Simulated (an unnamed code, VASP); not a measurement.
# MgO: VASP beside the unnamed code, part 2 of 2

One calculation is typed for both programs; each brings its own data sets. How far apart do they land? The cell is taken from a series of runs on this material, whose earlier steps may have relaxed, scaled, displaced or heated it; both programs get it as it stands.

VASP 6.6.1 and the unnamed code.

So far. Step 2 (unnamed code: single point, HSE06): The run ends at a pressure of -4.08 GPa.

## 3. VASP: single point, HSE06

Level of this step: HSE06; plane waves and PAW (Mg, O) (VASP).

The same cell, functional, mesh and smearing now go to VASP, with its own data sets.

Lines of VASP's logs that name or quote its potential files are left out.

The run reads the wave functions of an earlier VASP run, which isn't shown here.

INCAR

```
SYSTEM = MgO
PREC = Accurate
ENCUT = 520
EDIFF = 1E-06
NELM = 100
ISMEAR = -1
SIGMA = 0.02
LREAL = .FALSE.
ALGO = Normal
LHFCALC = .TRUE.
AEXX = 0.25
GGA = PE
HFSCREEN = 0.208
LASPH = .TRUE.
NBANDS = 18
PRECFOCK = Fast
LORBIT = 11
LWAVE = .FALSE.
LCHARG = .FALSE.
KPAR = 8
ISIF = 2
```

POSCAR

```
MgO
1.0
    3.0103433800      0.0000000000      0.0000000000
   -1.5051716900      2.6070338412      0.0000000000
    0.0000000000      0.0000000000      7.2751917573
Mg O
3 3
Direct
    0.0000000000      0.0000000000      0.0000000000
    0.3333333333      0.6666666667      0.3333333333
    0.6666666667      0.3333333333      0.6666666667
    0.0000000000      0.0000000000      0.5000000000
    0.3333333333      0.6666666667      0.8333333333
    0.6666666667      0.3333333333      0.1666666667
```

KPOINTS

```
Automatic mesh
0
Gamma
7 7 3
0 0 0
```

PAW data sets: Mg and O (PBE family, release 64).

Started as:

```
$ mpirun -np 8 vasp_std
```

Numbers of over 12 decimals in the logs are rounded to 6 here.

Output:

```text
[banner, memory and clock lines left out]
running    8 mpi-ranks, on    1 nodes
 distrk:  each k-point on    1 cores,    8 groups
 distr:  one band on    1 cores,    1 groups

 POSCAR found type information on POSCAR MgO
 POSCAR found :  2 types and       6 ions
|                                                                             |
|           W    W    AA    RRRRR   N    N  II  N    N   GGGG   !!!           |
|           W    W   A  A   R    R  NN   N  II  NN   N  G    G  !!!           |
|           W    W  A    A  R    R  N N  N  II  N N  N  G       !!!           |
|           W WW W  AAAAAA  RRRRR   N  N N  II  N  N N  G  GGG   !            |
|           WW  WW  A    A  R   R   N   NN  II  N   NN  G    G                |
|           W    W  A    A  R    R  N    N  II  N    N   GGGG   !!!           |
|                                                                             |
|     For optimal performance we recommend to set                             |
|       NCORE = 2 up to number-of-cores-per-socket                            |
|     NCORE specifies how many cores store one orbital (NPAR=cpu/NCORE).      |
|     This setting can greatly improve the performance of VASP for DFT.       |
|     The default, NCORE=1 might be grossly inefficient on modern             |
|     multi-core architectures or massively parallel machines. Do your        |
|     Unfortunately you need to use the default for GW and RPA                |
|     calculations (for HF NCORE is supported but not extensively tested      |
|     yet).                                                                   |
|                                                                             |

 LDA part: xc-table for (Slater+PW92), standard interpolation
 found WAVECAR, reading the header
 POSCAR, INCAR and KPOINTS ok, starting setup
 FFT: planning ... GRIDC
 FFT: planning ... GRID_SOFT
 FFT: planning ... GRID
 reading WAVECAR
 the WAVECAR file was read successfully
 initial charge from wavefunction
 entering main loop
       N       E                     dE             d eps       ncg     rms          rms(c)
DAV:   1    -0.425999569795E+02   -0.42600E+02   -0.64491E-01   720   0.673E+00    0.520E-01
DAV:   2    -0.426054855090E+02   -0.55285E-02   -0.15332E-02   924   0.848E-01    0.339E-01
DAV:   3    -0.426037535928E+02    0.17319E-02   -0.13746E-03   942   0.257E-01    0.216E-01
DAV:   4    -0.426033402466E+02    0.41335E-03   -0.25944E-04   904   0.124E-01    0.137E-01
DAV:   5    -0.426031828715E+02    0.15738E-03   -0.49090E-05   902   0.795E-02    0.789E-02
DAV:   6    -0.426031296159E+02    0.53256E-04   -0.24382E-05   842   0.568E-02    0.442E-02
DAV:   7    -0.426031122405E+02    0.17375E-04   -0.64678E-06   924   0.290E-02    0.257E-02
DAV:   8    -0.426031065565E+02    0.56840E-05   -0.24055E-06   690   0.167E-02    0.155E-02
DAV:   9    -0.426031045559E+02    0.20006E-05   -0.10586E-06   434   0.116E-02    0.925E-03
DAV:  10    -0.426031039468E+02    0.60907E-06   -0.33460E-07   434   0.677E-03
   1 F= -.42603104E+02 E0= -.42603104E+02  d E =-.211940E-10
```

Parts of OUTCAR (step 3):

```text
ion  position               nearest neighbor table
   1  0.000  0.000  0.000-   5 2.12   6 2.12   6 2.12   5 2.12   6 2.12   5 2.12   2 2.98   3 2.98
                             2 2.98   3 2.98   3 2.98   2 2.98
   2  0.333  0.667  0.333-   6 2.12   6 2.12   4 2.12   6 2.12   4 2.12   4 2.12   1 2.98   1 2.98
                             1 2.98   3 2.98   3 2.98   3 2.98
   3  0.667  0.333  0.667-   5 2.12   5 2.12   4 2.12   5 2.12   4 2.12   4 2.12   1 2.98   1 2.98
                             1 2.98   2 2.98   2 2.98   2 2.98
   4  0.000  0.000  0.500-   2 2.12   3 2.12   3 2.12   2 2.12   3 2.12   2 2.12
   5  0.333  0.667  0.833-   3 2.12   3 2.12   1 2.12   3 2.12   1 2.12   1 2.12
   6  0.667  0.333  0.167-   2 2.12   2 2.12   1 2.12   2 2.12   1 2.12   1 2.12

  LATTYP: Found a hexagonal cell.
 ALAT       =     3.0103433800
 C/A-ratio  =     2.4167315282

 Subroutine GETGRP returns: Found 12 space group operations
 (whereof 12 operations were pure point group operations)

The static configuration has the point symmetry D_3d.

 Found     20 irreducible k-points:

   k-points           NKPTS =     20   k-points in BZ     NKDIM =    147   number of bands    NBANDS=     18

   dimension x,y,z NGX =    24 NGY =   24 NGZ =   54
   dimension x,y,z NGXF=    48 NGYF=   48 NGZF=  108

   ENCUT  =  520.0 eV  38.22 Ry    6.18 a.u.   5.60  5.60 13.53*2*pi/ulx,y,z

   NELECT =      24.0000    total number of electrons

 k-points in reciprocal lattice and weights: Automatic mesh
   0.00000000  0.00000000  0.00000000       0.007
   0.14285714  0.00000000  0.00000000       0.041
   0.28571429  0.00000000  0.00000000       0.041
   0.42857143  0.00000000  0.00000000       0.041
   0.14285714  0.14285714  0.00000000       0.041
   0.28571429  0.14285714  0.00000000       0.082
   0.42857143  0.14285714  0.00000000       0.041
   0.28571429  0.28571429  0.00000000       0.041
   0.00000000  0.00000000  0.33333333       0.014
[...]
0.42857143  0.14285714  0.33333333       0.082
   0.28571429  0.28571429  0.33333333       0.082

  exchange ACFDT corr.  =         0.00000000  see jH, gK, PRB 81, 115126

 average (electrostatic) potential at core
       1 -30.9979       2 -30.9979       3 -30.9979       4 -63.5671       5 -63.5671
       6 -63.5671

 E-fermi :   2.2647

 k-point     1 :       0.0000    0.0000    0.0000
  band No.  band energies     occupation
    ...
      8       1.2314      2.00000
      9       1.2314      2.00000
     10       1.7806      2.00000
     11       1.7806      2.00000
     12       1.8764      2.00000
     13       8.0501      0.00000
     14      11.0666      0.00000
     15      11.0666      0.00000
     16      16.1636      0.00000
     17      16.1636      0.00000
    ...

 k-point     2 :       0.1429    0.0000    0.0000
  band No.  band energies     occupation
    ...
      8       0.8016      2.00000
      9       0.9744      2.00000
     10       1.2228      2.00000
     11       1.6133      2.00000
     12       1.7376      2.00000
     13       9.1197      0.00000
     14      11.8935      0.00000
     15      11.9458      0.00000
     16      15.5638      0.00000
     17      15.7815      0.00000
    ...

 k-point     3 :       0.2857    0.0000    0.0000
  band No.  band energies     occupation
    ...
      8       0.2784      2.00000
      9       0.6047      2.00000
     10       1.0338      2.00000
     11       1.2534      2.00000
     12       1.3286      2.00000
     13      10.9387      0.00000
     14      13.0910      0.00000
     15      13.2070      0.00000
     16      14.1836      0.00000
     17      15.4786      0.00000
    ...

  Total       -2.0732369     -2.0732369     -0.6463364     -0.0000000      0.0000000      0.0000000
  in kB      -58.1771396    -58.1771396    -18.1368581     -0.0000000      0.0000000      0.0000000
  external PRESSURE =     -44.8303791 kB  Pullay stress =       0.0000000 kB

  energy-cutoff  :      520.00
  volume of cell :       57.10
      direct lattice vectors                 reciprocal lattice vectors
     3.010343380  0.000000000  0.000000000     0.332188018  0.191788841  0.000000000
    -1.505171690  2.607033841  0.000000000     0.000000000  0.383577683  0.000000000
     0.000000000  0.000000000  7.275191757     0.000000000  0.000000000  0.137453422

 POSITION                                       TOTAL-FORCE (eV/Angst)
 -----------------------------------------------------------------------------------
      0.00000      0.00000      0.00000         0.000000      0.000000      0.000000
     -0.00000      1.73802      2.42506        -0.000000     -0.000000     -0.000000
      1.50517      0.86901      4.85013         0.000000      0.000000      0.000000
      0.00000      0.00000      3.63760        -0.000000      0.000000      0.000000
     -0.00000      1.73802      6.06266        -0.000000      0.000000      0.000000
      1.50517      0.86901      1.21253        -0.000000      0.000000      0.000000
 -----------------------------------------------------------------------------------
    total drift:                                0.000005     -0.000003      0.000011

  FREE ENERGIE OF THE ION-ELECTRON SYSTEM (eV)
  ---------------------------------------------------
  free  energy   TOTEN  =       -42.6031039468 eV

  energy  without entropy=      -42.6031039468  energy(sigma->0) =      -42.60310395

 total charge
# of ion       s       p       d       tot
------------------------------------------
    1        0.141   0.171   0.074   0.387
    2        0.141   0.171   0.074   0.387
    3        0.141   0.171   0.074   0.387
    4        1.546   3.574   0.000   5.120
    5        1.546   3.574   0.000   5.120
    6        1.546   3.574   0.000   5.120
--------------------------------------------------
tot          5.061  11.238   0.222  16.521

[... 3 further parts left out ...]
```

The run ends at a pressure of -4.48 GPa.

## 4. Differences

Known differences besides the potentials themselves: exact exchange at q = 0 is treated differently, which shows on coarse meshes; VASP keeps PBE cores, the unnamed code makes them for the functional; the data sets hold 48 valence electrons in the unnamed code (on its PAW soft_1 files) and 24 in VASP; the cutoff is 600 eV in the unnamed code and 520 eV in VASP; VASP takes a coarser grid for exact exchange (PRECFOCK = Fast). Total energies have different zeros and are not compared.

The two programs side by side:

```csv
quantity,unnamed code,VASP,difference
pressure (GPa),-4.08,-4.48,+0.40
gap on the k mesh (eV),6.222,6.174,+0.049
```

A gap on the mesh is an upper bound, since the band edges may lie between its points.

## 5. Outcome

- difference in gap on the k mesh (single point, HSE06): 0.049 eV

In words: The difference in gap on the k mesh is 0.049 eV (single point, HSE06), within the 0.08 eV picked in this series as the mark of a large difference. The data sets hold unlike numbers of valence electrons (48 in the unnamed code and 24 in VASP), so part of the differences may come from the potentials. How closely two codes agree says nothing of how well the functional describes the real material.

[Lines on the potential files, build, host, timing and source positions are cut from VASP's logs without a mark.]

[Logs are printed without paths, hosts, clocks, repeated set-up lines and the standing remarks that a program may print on its own settings, such as how far it seeks lower states.]

[Hosts, paths, dates, database ids (printed as entryN), source tags and the programs' standing remarks are cut or masked in the printed files.]

[VASP runs that did not converge can be left out without a line of their own.]
